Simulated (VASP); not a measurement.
Method: PBEsol GGA, VASP's PBE PAW potentials (set 64) (plane waves; VASP). For the first row: Settings: 400 eV cut-off, 7×7×7 Γ-centred mesh, tetrahedra with Blöchl corrections, potentials K_sv Sn_d.

```csv
system,energy (eV/atom)
K₃Sn (space group Fm-3m),-1.9565
K (bcc),-1.1330
Sn (beta),-4.2599
```

The references are the elements' solids at the same level; no temperature or zero-point terms are added.  The K₃Sn run had a spin-polarised start and ended ferromagnetic, with 1 μB per formula unit; other magnetic orders could lie lower.

Question: What is the formation energy per atom of K₃Sn?

Answer: The references average (3×(-1.1330) + 1×(-4.2599))/4 = -1.9147 eV, so the formation energy is -1.9565 − (-1.9147) = -0.042 eV/atom.
